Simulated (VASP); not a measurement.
Here is a VASP 6.6.1 calculation.

INCAR

```
  ALGO = Normal
  EDIFF = 1E-8
  ENCUT = 520
  GGA = PE
  ISIF = 2
  ISMEAR = -1
  LASPH = T
  LCHARG = F
  LEFG = T
  LREAL = F
  LWAVE = F
  NBANDS = 13
  NELM = 100
  PREC = Accurate
  SIGMA = 0.03
```

Contents of KPOINTS:

```
k-points
0
Gamma
  11 11 11
```

Contents of POSCAR:

```
SiOs
1.0
    0.0000000000      2.7150086139      2.6339669745
    2.7150086139      0.0000000000      2.6339669745
    2.7150086139      2.7150086139      0.0000000000
Os Si
1 1
Direct
    0.0000000000      0.0000000000      0.0000000000
    0.2500000000      0.2500000000      0.2500000000
```

Potentials or basis: VASP PAW PBE potentials, release 64 (Os, Si).

Run with:

```sh
$ cat potpaw_PBE.64/Os/POTCAR potpaw_PBE.64/Si/POTCAR > POTCAR
$ mpirun -np 1 vasp_std > vasp.out
```

Question: Predict the pressure.

Answer: 0.4 GPa.

Question: What does it give for the band gap on the k mesh?

Answer: None (metal or under the smearing width).

Stress tensor (GPa, compression positive):
```
0.31 0.00 0.00
0.00 0.31 0.00
0.00 0.00 0.53
```

The run has no spin-orbit coupling, so splittings on Os are missing.

The VASP run behind this (2 atoms in its input) took 63 s of wall time on one MPI rank of Intel Xeon Platinum 8488C (Sapphire Rapids). The host was shared, so the time is rough.
